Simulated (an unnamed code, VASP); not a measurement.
# Cross-check of HC60N3 between VASP and the unnamed code

One calculation is typed for both programs; each brings its own data sets. How far apart do they land? The cell is taken from a series of runs on this material, whose earlier steps may have relaxed, scaled, displaced or heated it; both programs get it as it stands.

Program: the unnamed code. Level of theory: plane waves, with VASP 6.6.1 beside it; PBEsol. Results are calculated unless marked as measured.

## Step 1: Starting point

The cell holds 64 atoms: 60 C, 3 N and 1 H. Cell: a = 7.108 Å, b = 7.108 Å, c = 7.108 Å, α = 90.0°, β = 90.0°, γ = 90.0°. It derives from C (C (Fd-3m)). Nearest the centre at fractional (0.500, 0.500, 0.500): H64 at 0.55 Å, C57 at 1.63 Å, N63 at 1.68 Å, N62 at 1.69 Å, N61 at 1.69 Å, C32 at 2.50 Å, C48 at 2.50 Å, C41 at 2.50 Å.

As a file:

```
C N H
1.0
     7.10761    0.00000    0.00000
     0.00000    7.10761    0.00000
     0.00000    0.00000    7.10761
C N H
60 3 1
Direct
  0.99899 0.99970 0.99987
  0.00121 0.25034 0.25050
  0.24961 0.00190 0.25051
  0.24961 0.25033 0.00208
  0.12469 0.12540 0.12558
  0.12728 0.37748 0.37766
  0.37677 0.12796 0.37765
  0.37676 0.37747 0.12814
  0.99912 0.99985 0.49996
  0.99784 0.24938 0.74939
  0.24869 0.99856 0.74939
  0.25034 0.25103 0.50569
  0.12279 0.12350 0.62474
  0.12278 0.37487 0.87643
  0.37416 0.12352 0.87642
  0.99912 0.49980 0.00001
  0.99784 0.74921 0.24955
  0.25035 0.50552 0.25121
  0.24869 0.74923 0.99873
  0.12280 0.62457 0.12367
  0.12278 0.87625 0.37505
  0.37417 0.87626 0.12369
  0.99918 0.49987 0.50005
  0.00043 0.74922 0.74939
  0.24980 0.49450 0.74950
  0.24980 0.74931 0.49467
  0.12673 0.62239 0.62257
  0.12417 0.87424 0.87441
  0.37531 0.62333 0.87345
  0.37531 0.87327 0.62350
  0.49907 0.99985 0.00001
  0.50480 0.25102 0.25119
  0.74852 0.99856 0.24956
  0.74852 0.24940 0.99872
  0.62387 0.12349 0.12366
  0.87554 0.12352 0.37504
  0.87555 0.37488 0.12368
  0.49916 0.99989 0.50005
  0.49378 0.25053 0.74948
  0.74849 0.00114 0.74939
  0.74859 0.25052 0.49466
  0.62167 0.12745 0.62257
  0.62263 0.37603 0.87345
  0.87352 0.12487 0.87440
  0.87257 0.37601 0.62350
  0.49916 0.49987 0.00007
  0.49379 0.74932 0.25070
  0.74860 0.49449 0.25070
  0.74849 0.74921 0.00131
  0.62168 0.62239 0.12763
  0.62263 0.87328 0.37620
  0.87257 0.62333 0.37619
  0.87352 0.87423 0.12504
  0.50063 0.75064 0.75081
  0.74994 0.50135 0.75081
  0.74995 0.75066 0.50152
  0.63156 0.63228 0.63243
  0.62304 0.87582 0.87600
  0.87511 0.62378 0.87599
  0.87511 0.87583 0.62395
  0.36249 0.36323 0.63698
  0.36250 0.63681 0.36339
  0.63606 0.36321 0.36338
  0.54388 0.54464 0.54477
```

## Step 2: unnamed code: single point, PBEsol

The unnamed code runs on its default PAW (the set named soft_2) files.

With cell and atoms fixed, the geometry can't cause a difference; cores, projectors, grids and the points listed under the comparison can.

Input file input.yaml:

```yaml
crystal:
  lattice:
    - [7.107606, 0.0, 0.0]
    - [0.0, 7.107606, 0.0]
    - [0.0, 0.0, 7.107606]
  atoms:
    - { symbol: C_a, position: [-0.00100624661, -0.00030084909, -0.00012584663] }
    - { symbol: C, position: [0.00120722281, 0.25034117792, 0.25050453378] }
    - { symbol: C, position: [0.24961235236, 0.00189756602, 0.25051074863] }
    - { symbol: C, position: [0.24960596914, 0.25032982845, 0.0020828239] }
    - { symbol: C, position: [0.12468776706, 0.12539821939, 0.12558166315] }
    - { symbol: C, position: [0.12727784399, 0.37748424155, 0.37765712171] }
    - { symbol: C, position: [0.37676744914, 0.12796193572, 0.37764902093] }
    - { symbol: C, position: [0.37676448167, 0.37747381993, 0.12813912023] }
    - { symbol: C, position: [-0.00087738669, -0.00015064714, 0.49995919642] }
    - { symbol: C, position: [-0.00216051031, 0.24937742789, 0.74939010436] }
    - { symbol: C, position: [0.24868599658, -0.00144178755, 0.74939073301] }
    - { symbol: C, position: [0.25033827004, 0.25103223407, 0.5056878853] }
    - { symbol: C, position: [0.12279417865, 0.1235003717, 0.62473567113] }
    - { symbol: C, position: [0.12277738261, 0.37486924035, 0.87643164891] }
    - { symbol: C, position: [0.37416044468, 0.1235199347, 0.87642288687] }
    - { symbol: N_e, position: [0.36249304834, 0.36322774931, 0.63697501989] }
    - { symbol: C, position: [-0.00087538745, 0.49980263046, 1.136611e-05] }
    - { symbol: C, position: [-0.00215505851, 0.7492110925, 0.24955393572] }
    - { symbol: C, position: [0.25034613653, 0.50552299941, 0.25121482172] }
    - { symbol: C, position: [0.24869007191, 0.74922599358, -0.00126568536] }
    - { symbol: C, position: [0.12279936118, 0.62456620896, 0.12366769036] }
    - { symbol: C, position: [0.12278115899, 0.87624933088, 0.37504814606] }
    - { symbol: N_d, position: [0.36249911954, 0.63681357199, 0.36338972416] }
    - { symbol: C, position: [0.37416501819, 0.87625855076, 0.12368619307] }
    - { symbol: C, position: [-0.00081724214, 0.49987082197, 0.50004700273] }
    - { symbol: C, position: [0.00043255402, 0.74921876535, 0.74938599591] }
    - { symbol: C, position: [0.24979906839, 0.4944974374, 0.74950200404] }
    - { symbol: C, position: [0.24979799856, 0.74931293357, 0.49467411782] }
    - { symbol: C, position: [0.12673404341, 0.62238700063, 0.62257419789] }
    - { symbol: C, position: [0.12417267305, 0.87423702979, 0.8744071038] }
    - { symbol: C, position: [0.37530921189, 0.62332592351, 0.87345036874] }
    - { symbol: C, position: [0.37530522708, 0.87327025726, 0.62349800789] }
    - { symbol: C, position: [0.49906865046, -0.00014829642, 1.029017e-05] }
    - { symbol: C_f, position: [0.50479735514, 0.25101696207, 0.25119311755] }
    - { symbol: C, position: [0.74852219552, -0.00144167353, 0.24955513945] }
    - { symbol: C, position: [0.7485240847, 0.24939512667, -0.00127618548] }
    - { symbol: C, position: [0.62386922717, 0.1234936945, 0.1236581371] }
    - { symbol: N_c, position: [0.63605768969, 0.36320718463, 0.36337875193] }
    - { symbol: C, position: [0.87554415232, 0.12352369441, 0.37504306258] }
    - { symbol: C, position: [0.8755496513, 0.37488078073, 0.12368367132] }
    - { symbol: C, position: [0.49916096452, -0.00010899472, 0.500046857] }
    - { symbol: C, position: [0.49378200665, 0.25052778926, 0.74948455916] }
    - { symbol: C, position: [0.74849056223, 0.00113685162, 0.74938718594] }
    - { symbol: C, position: [0.74858981508, 0.25052054221, 0.49466490178] }
    - { symbol: C, position: [0.62167219092, 0.12744959353, 0.62256680885] }
    - { symbol: C, position: [0.62262690659, 0.37602791205, 0.87344694409] }
    - { symbol: C, position: [0.87351985653, 0.12486527434, 0.87440409181] }
    - { symbol: C, position: [0.87256687942, 0.37601437034, 0.62349854106] }
    - { symbol: C, position: [0.49916139603, 0.49986946773, 6.548368e-05] }
    - { symbol: C, position: [0.49378699598, 0.74931862727, 0.25069526337] }
    - { symbol: C, position: [0.7486000904, 0.49448928017, 0.25069952703] }
    - { symbol: C, position: [0.74848689152, 0.74921092033, 0.00131252714] }
    - { symbol: C, position: [0.62167625307, 0.62238626415, 0.12763202947] }
    - { symbol: C, position: [0.622629898, 0.87327939114, 0.37619518135] }
    - { symbol: C, position: [0.87257221487, 0.62332760983, 0.37619239411] }
    - { symbol: C, position: [0.87352110542, 0.87422650625, 0.12503739369] }
    - { symbol: C, position: [0.50062771834, 0.75063958125, 0.7508128565] }
    - { symbol: C, position: [0.74994227751, 0.50135299652, 0.75081220206] }
    - { symbol: C, position: [0.74994958527, 0.75065638459, 0.50152121668] }
    - { symbol: C_b, position: [0.63156313142, 0.63228165152, 0.63243176978] }
    - { symbol: C, position: [0.62303885514, 0.87582071247, 0.87599619229] }
    - { symbol: C, position: [0.87510638311, 0.62378363372, 0.87598934508] }
    - { symbol: C, position: [0.87511343127, 0.87583051726, 0.62395000049] }
    - { symbol: H, position: [0.54387680978, 0.54464076264, 0.54477071288] }
basis:
  ecutwfc: 420
  xc_grid: 2
hamiltonian:
  xc: pbesol
kpoints:
  mp_grid: { grid: [1, 1, 1] }
scf:
  occupations: { method: fermi_dirac, width: 0.01 }
  max_iter: 80
output:
  forces: true
  eigenvalues: true
  core_levels:
    shells: { C_a: "1s", C_b: "1s", N_c: "1s", N_d: "1s", N_e: "1s", C_f: "1s" }
    eps_inf: 5.87
```

The run is started by

```console
$ dft run input.yaml --threads 4 --pin off --max-ram 7536MiB --backend cpu --events-out ev --progress --plain --runs-dir out
```

Numbers of over 12 decimals in the logs are rounded to 6 here.

Log:

```text
Engine: dft, aarch64-unknown-linux-gnu
Pseudopotentials: kind: paw
Pseudopotential: C, paw, valence charge 4, recommended cutoff 420 eV (normal), C.paw
Pseudopotential: N, paw, valence charge 5, recommended cutoff 420 eV (normal), N.paw
Pseudopotential: H, paw, valence charge 1, recommended cutoff 420 eV (normal), H.paw
Functional definition: PBEsol
  exchange = pbesol_x
  correlation = pbesol_c
Crystal: 64 atoms, lattice volume = 359.062 Å³
Basis set: ecut = 420 eV, 7075 PW (Γ), exchange–correlation on 96×96×96 points (8 copies of the dense FFT grid, shifted against one another)
Bands: 192, of which v1, the nominal top of the filled ones, is band 128 counted from 1 (127 counted from 0)
Symmetry: 1 space group operations
Space group: P1 (ITA 1), of the structure as read, at distance tolerance 7.1e-5 Å
k-points: 1
Non-local potential: C, projectors of the file, l = 0: 2, l = 1: 2, l = 2: 1
Non-local potential: N, projectors of the file, l = 0: 2, l = 1: 2, l = 2: 1
Non-local potential: H, projectors of the file, l = 0: 2, l = 1: 1
PAW form: soft (Blöchl's): semilocal exchange-correlation on the pseudo side does not see the compensation charge
PAW frozen core: C, regenerated for the run's functional, and the local potential with it (the file was generated under x = pbe(κ = 0.804, μ = 0.219515), c = pbe(β = 0.066725))
PAW frozen core: N, regenerated for the run's functional, and the local potential with it (the file was generated under x = pbe(κ = 0.804, μ = 0.219515), c = pbe(β = 0.066725))
PAW one-centre angular grid: C, 110 points (default); XC on 64 Gauss nodes
PAW one-centre angular grid: N, 110 points (default); XC on 64 Gauss nodes
PAW one-centre angular grid: H, 110 points (default); XC on 64 Gauss nodes
Initial density: superposition of atomic densities (neutral atoms: chi_scale 0, normalization atom), corrected by the library's trained network
Initial wavefunctions: pseudopotential atomic-orbital guess
Functional: x = pbesol(κ = 0.804, μ = 0.123457), c = pbesol(β = 0.046)
SCF iter   1: F=—  HF=-15943.297090 eV  |F-HF|=—  |Δ(HF+E_count)|=         —  Δρ=9.49e-3  dr2=7.86e-1  ethr=1.77e-3  ⟨swp⟩=5.0  Hψ=789  notcnv=0  defer=43
preconditioner: auto → Resta (q_TF=auto, 2.579 Å⁻¹)  ε∞=4.3  [insulator: Δε(μ)=3.815 eV  Ē_g=17.323 eV  σ=0.010 eV  W_gap=1.00  n_scr=92 (ndim 8)  ℏωp=31.4 eV  f_vac=0.000  D(μ)=0.00/eV (n_scr^D=0)  ε∞_Penn≈4.3]
SCF iter   2: F=—  HF=-15943.109729 eV  |F-HF|=—  |Δ(HF+E_count)|=   1.87e-1  Δρ=4.00e-3  dr2=7.89e-2  ethr=3.07e-4  ⟨swp⟩=2.0  Hψ=271  notcnv=0  defer=58
SCF iter   3: F=—  HF=-15943.088947 eV  |F-HF|=—  |Δ(HF+E_count)|=   2.08e-2  Δρ=1.82e-3  dr2=9.44e-3  ethr=3.08e-5  ⟨swp⟩=3.0  Hψ=226  notcnv=0  defer=58
SCF iter   4: F=—  HF=-15943.086483 eV  |F-HF|=—  |Δ(HF+E_count)|=   2.46e-3  Δρ=4.13e-4  dr2=4.03e-4  ethr=3.69e-6  ⟨swp⟩=2.0  Hψ=241  notcnv=0  defer=58
SCF iter   5: F=—  HF=-15943.086447 eV  |F-HF|=—  |Δ(HF+E_count)|=   3.54e-5  Δρ=9.67e-5  dr2=2.04e-5  ethr=1.57e-7  ⟨swp⟩=2.0  Hψ=262  notcnv=0  defer=58
SCF iter   6: F=—  HF=-15943.087309 eV  |F-HF|=—  |Δ(HF+E_count)|=   8.62e-4  Δρ=2.87e-5  dr2=2.33e-6  ethr=7.96e-9  ⟨swp⟩=2.0  Hψ=297  notcnv=0  defer=58
SCF iter   7: F=-15943.087309 eV  HF=-15943.087309 eV  |F-HF|=7.70e-9  |Δ(HF+E_count)|=   6.08e-8  Δρ=5.77e-6  dr2=8.61e-8  ethr=3.91e-11  ⟨swp⟩=18.0  Hψ=1345  notcnv=0
SCF 1 converged in 7 iterations: F = -15943.087309 eV  dr2 = 8.61e-8
  greatest PAW one-centre occupation: 0.775 electrons in one spin orbital (limit 2), on the N atom at site 37 (counted from 0), in its partial waves of l = 0
── core hole 1/6: 1s of C_a 0 ──
── 1s of C_a 0: 268.725 eV over the cell without the hole, in 11 iterations ──
── core hole 2/6: 1s of N_e 15 ──
── 1s of N_e 15: 382.214 eV over the cell without the hole, in 11 iterations ──
── core hole 3/6: 1s of N_d 22 ──
── 1s of N_d 22: 382.214 eV over the cell without the hole, in 11 iterations ──
── core hole 4/6: 1s of C_f 33 ──
── 1s of C_f 33: 269.469 eV over the cell without the hole, in 11 iterations ──
── core hole 5/6: 1s of N_c 37 ──
── 1s of N_c 37: 382.214 eV over the cell without the hole, in 11 iterations ──
── core hole 6/6: 1s of C_b 59 ──
── 1s of C_b 59: 267.294 eV over the cell without the hole, in 11 iterations ──
SCF converged after 7 iterations
Free energy (F): -15943.087309 eV
Harris-Foulkes:  -15943.087309 eV  (|F-HF|=7.70e-9)
Internal energy: -15943.087309 eV  (E = F + TS)
E sigma→0 (E₀):  -15943.087309 eV
Fermi energy:    15.477681 eV
--- Per-component energies (eV) ---
  E_band       = 1064.241012
  E_kinetic    = 5973.152560
  E_local      = -4254.159673  (includes V_loc(G=0)·N_el)
  E_nonlocal   = 1741.336774
  E_hartree    = 966.492349
  E_xc         = -3092.240903
  E_vxc        = -3856.926957  (∫ρ·V_xc dr)
  E_paw        = -6093.713289  (= ΣΔE_a)
  E_vpaw       = -472.148070  (= ΣTr[D̂ρ^β])
  E_aug_tail   = -0.000501  (compensation charges beyond the density's cutoff)
  E_ewald      = -11185.304953
  E_core_change = 1.350327  (= ΣΔE_core)
  E_smearing   = -0.000000  (= −TS)
  E_closure    = -0.000000  (closes the sum)
  Σ components = -15943.087309   (vs F -15943.087309, Δ=0.00e0)
--- Forces (eV/Å), atoms counted from 1 ---
  atom   1  C_a    -0.00030557     0.00004126     0.00024142
  atom   2  C      -0.00093429    -0.00006575     0.00085343
  atom   3  C       0.00063526     0.00127294    -0.00010204
  atom   4  C       0.00135907     0.00095941    -0.00054540
  atom   5  C      -0.00027887    -0.00054261    -0.00154689
  atom   6  C      -0.00024619    -0.00058481    -0.00124499
  atom   7  C       0.00026088     0.00140012     0.00001730
  atom   8  C       0.00087895    -0.00024306     0.00166922
  atom   9  C       0.00068783    -0.00090970    -0.00145041
  atom  10  C       0.00092335     0.00301246    -0.00039089
  atom  11  C      -0.00027150     0.00013780    -0.00010713
  atom  12  C      -0.00326432     0.00232565    -0.00232894
  atom  13  C      -0.00150521    -0.00188581     0.00182711
  atom  14  C       0.00281645     0.00040332    -0.00005589
  atom  15  C      -0.00116006    -0.00024911     0.00119517
  atom  16  N_e     0.00047412    -0.00482349     0.00175951
  atom  17  C       0.00006128    -0.00422875     0.00002266
  atom  18  C       0.00014850     0.00098196     0.00187107
  atom  19  C      -0.00441553    -0.00435194    -0.00135950
  atom  20  C      -0.00028860    -0.00089101    -0.00126704
  atom  21  C      -0.00175562     0.00226571    -0.00003381
  atom  22  C       0.00220790     0.00072875    -0.00051109
  atom  23  N_d    -0.00128904     0.00044652    -0.00294907
  atom  24  C      -0.00073215     0.00069961     0.00026840
  atom  25  C       0.00062105    -0.00082735     0.00012295
  atom  26  C       0.00236450    -0.00005823     0.00017800
  atom  27  C      -0.00020088     0.00036708    -0.00113916
[...]
atom  34  C_f    -0.00125280     0.00159442     0.00026134
[...]
atom  38  N_c     0.00614582    -0.00164263    -0.00048823
[...]
atom  56  C       0.00080286     0.00066918    -0.00068156
  atom  57  C       0.00027738     0.00299686     0.00231780
  atom  58  C      -0.00017439    -0.00124266     0.00118551
  atom  59  C      -0.00000207     0.00046823    -0.00188246
  atom  60  C_b    -0.00194063    -0.00368200    -0.00014491
  atom  61  C       0.00437684    -0.00091264    -0.00173595
  atom  62  C      -0.00057824     0.00127808     0.00022278
  atom  63  C      -0.00123703    -0.00089180     0.00116979
  atom  64  H      -0.00041952    -0.00276098    -0.00198995
  max |Σ_I F_I| component: 2.15e-5 eV/Å
--- Band table (eV) ---
  k-point 0: bands = [... 124 lower, 12.1003, 13.3178, 13.6296, 13.6297, 17.3188, 17.4549, 17.4549, 17.6390, ... 60 higher]
--- Core levels from the valence top (the input states a gap; a hole's nearest image at 7.1 Å) ---
  the holes have spin, beside a run without
  atom         alike  shell      binding/eV   shift/eV difference/eV images/eV   SCF
  C_a 0            1     1s         282.801     +0.000       268.725    +0.490    11
  N_e 15           1     1s         396.287     +0.000       382.214    +0.490    11
  N_d 22           1     1s         396.287     +0.000       382.214    +0.490    11
  C_f 33           1     1s         283.548     +0.746       269.469    +0.490    11
  N_c 37           1     1s         396.287     -0.000       382.214    +0.490    11
  C_b 59           1     1s         281.385     -1.416       267.294    +0.490    11
  the dataset of C_a with a 1s hole: scattering error 0.003 eV (0.001 eV in the local channel); free atom: scalar-relativistic, large and small components
  the dataset of N_e with a 1s hole: scattering error 0.002 eV (0.002 eV in the local channel); free atom: scalar-relativistic, large and small components
  the dataset of N_d with a 1s hole: scattering error 0.002 eV (0.002 eV in the local channel); free atom: scalar-relativistic, large and small components
  the dataset of C_f with a 1s hole: scattering error 0.003 eV (0.001 eV in the local channel); free atom: scalar-relativistic, large and small components
  the dataset of N_c with a 1s hole: scattering error 0.002 eV (0.002 eV in the local channel); free atom: scalar-relativistic, large and small components
  the dataset of C_b with a 1s hole: scattering error 0.003 eV (0.001 eV in the local channel); free atom: scalar-relativistic, large and small components
  the highest filled level without a hole stands at 13.6297 eV, at the point (0.0000, 0.0000, 0.0000)
  C_a 0 1s: the alignment adds -0.0429 eV (standard deviation 0.0564 over 34 far atoms)
  N_e 15 1s: the alignment adds -0.0464 eV (standard deviation 0.0475 over 32 far atoms)
  N_d 22 1s: the alignment adds -0.0464 eV (standard deviation 0.0475 over 32 far atoms)
  C_f 33 1s: the alignment adds -0.0412 eV (standard deviation 0.0550 over 34 far atoms)
  N_c 37 1s: the alignment adds -0.0464 eV (standard deviation 0.0475 over 32 far atoms)
  C_b 59 1s: the alignment adds -0.0280 eV (standard deviation 0.0392 over 32 far atoms)
  a level is its difference with the images' term at an eps_inf of 5.87, the alignment and the highest filled level
```

Wall time 42 s (4 threads of Arm Neoverse V1, shared host); peak memory 0.71 GiB.

(Part 1 of 2 ends here.)

[Lines on the potential files, build, host, timing and source positions are cut from VASP's logs without a mark.]

[Logs are printed without paths, hosts, clocks, repeated set-up lines and the standing remarks that a program may print on its own settings, such as how far it seeks lower states.]

[Hosts, paths, dates, database ids (printed as entryN), source tags and the programs' standing remarks are cut or masked in the printed files.]

[VASP runs that did not converge can be left out without a line of their own.]
